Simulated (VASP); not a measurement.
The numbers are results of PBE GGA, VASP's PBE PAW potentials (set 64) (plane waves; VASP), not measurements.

A VASP calculation is set up with these files.

### INCAR
```
ALGO  =  Normal
EDIFF  =  1E-6
ENCUT  =  520
GGA  =  PE
ISIF  =  2
ISMEAR  =  1
LASPH  =  T
LCHARG  =  F
LMAXMIX  =  4
LREAL  =  F
LWAVE  =  F
NELM  =  100
PREC  =  Accurate
SIGMA  =  0.1
SYSTEM  =  Sb
```

### POSCAR
```
Sb
1
    4.0364890000    -2.1981000000     0.0000000000
    4.0364890000     2.1981000000     0.0000000000
    2.8394960000     0.0000000000     3.6141590000
Sb
2
Direct
  0.2335000000   0.2335000000   0.2335000000
  0.7665000000   0.7665000000   0.7665000000
```

KPOINTS:
```
kpoints
0
G
  9 9 9
0 0 0
```

POTCAR, in this order: Sb (PBE.64 set). Program: vasp_std.

Output of the run:

File OSZICAR:
```
       N       E                     dE             d eps       ncg     rms          rms(c)
DAV:   1     0.365829901871E+02    0.36583E+02   -0.36548E+03  1530   0.867E+02
DAV:   2    -0.668877367470E+01   -0.43272E+02   -0.42309E+02  2208   0.120E+02
DAV:   3    -0.826363620148E+01   -0.15749E+01   -0.15533E+01  1849   0.282E+01
DAV:   4    -0.827906029461E+01   -0.15424E-01   -0.15394E-01  1790   0.305E+00
DAV:   5    -0.827921167259E+01   -0.15138E-03   -0.15137E-03  1809   0.327E-01    0.274E+00
DAV:   6    -0.827976626653E+01   -0.55459E-03   -0.22123E-03  1682   0.426E-01    0.165E+00
DAV:   7    -0.828001270625E+01   -0.24644E-03   -0.56328E-03  1547   0.663E-01    0.899E-02
DAV:   8    -0.828013691552E+01   -0.12421E-03   -0.17177E-04  1725   0.102E-01    0.225E-02
DAV:   9    -0.828016669929E+01   -0.29784E-04   -0.44259E-05  1593   0.510E-02    0.471E-03
DAV:  10    -0.828016729362E+01   -0.59433E-06   -0.45178E-06  1843   0.139E-02
   1 F= -.82801673E+01 E0= -.82802722E+01  d E =0.314757E-03
```

OUTCAR:
```
------------------------ aborting loop because EDIFF is reached ----------------------------------------
  FORCE on cell =-STRESS in cart. coord.  units (eV):
  Direction    XX          YY          ZZ          XY          YZ          ZX
  --------------------------------------------------------------------------------------
  Total       -0.1818311     -0.2283079     -0.2232099     -0.0000000      0.0000000      0.0153930
  in kB       -4.5424502     -5.7035210     -5.5761644     -0.0000000      0.0000000      0.3845432
  external PRESSURE =      -5.2740452 kB  Pullay stress =       0.0000000 kB
  volume of cell :       64.13
      direct lattice vectors                 reciprocal lattice vectors
     4.036489000 -2.198100000  0.000000000     0.123870027 -0.227469178 -0.097319583
     4.036489000  2.198100000  0.000000000     0.123870027  0.227469178 -0.097319583
     2.839496000  0.000000000  3.614159000     0.000000000  0.000000000  0.276689542
 POSITION                                       TOTAL-FORCE (eV/Angst)
 -----------------------------------------------------------------------------------
      2.54806      0.00000      0.84391        -0.076993      0.000000     -0.025500
      8.36441      0.00000      2.77025         0.076993      0.000000      0.025500
 -----------------------------------------------------------------------------------
    total drift:                               -0.000000      0.000000     -0.000000
  FREE ENERGIE OF THE ION-ELECTRON SYSTEM (eV)
  ---------------------------------------------------
  free  energy   TOTEN  =        -8.2801672936 eV

  energy  without entropy=       -8.2804820506  energy(sigma->0) =       -8.28027221
```
(Selected blocks of OUTCAR.)

**OUTCAR**
```
 val. band max:        6.3813210067   @ k =   0.3333   0.2222   0.2222

 cond. band min:       6.5673068030   @ k =   0.4444  -0.0000   0.0000


 Fermi energy:         6.4554521124

 k-point     1 :       0.0000    0.0000    0.0000
  band No.  band energies     occupation
      1      -5.7152      2.00000
      2       1.4532      2.00000
      3       4.6428      2.00000
      4       4.8619      2.00000
      5       4.8619      2.00000
      6       8.5781      0.00000
      7       9.1450      0.00000
      8       9.1451      0.00000
      9      11.6859      0.00000

 k-point     2 :       0.1111    0.0000    0.0000
  band No.  band energies     occupation
      1      -5.5875      2.00000
      2       0.9699      2.00000
      3       4.6775      2.00000
      4       4.8335      2.00000
      5       5.0202      2.00000
      6       8.4891      0.00000
      7       8.7973      0.00000
      8       8.8487      0.00000
      9      11.2433      0.00000

 k-point     3 :       0.2222   -0.0000    0.0000
  band No.  band energies     occupation
      1      -5.2075      2.00000
      2      -0.1155      2.00000
      3       4.6860      2.00000
      4       4.7776      2.00000
      5       5.3688      2.00000
      6       7.9337     -0.00000
      7       8.1024     -0.00000
      8       8.1795     -0.00000
      9      11.3494      0.00000

 k-point     4 :       0.3333    0.0000    0.0000
  band No.  band energies     occupation
      1      -4.5885      2.00000
      2      -1.3615      2.00000
      3       4.7428      2.00000
      4       4.7437      2.00000
      5       5.7026      2.00000
      6       7.2044     -0.00000
      7       7.3410     -0.00000
      8       7.5376     -0.00000
      9      12.2030      0.00000

 k-point     5 :       0.4444   -0.0000    0.0000
  band No.  band energies     occupation
      1      -3.7898      2.00000
      2      -2.5110      2.00000
      3       4.7388      2.00000
...
```

Unless said otherwise, spin-orbit coupling is left out, though it shifts the bands of the heavy elements here.

The compound is Sb in the a7 structure. It is a semimetal: the gap between the printed band edges is an artefact of the 9×9×9 mesh, which misses the small pockets where the bands overlap in energy. The cell was not relaxed at this level. The run is one of a series of settings (ENCUT = 520 against the base run), some of them coarse on purpose.
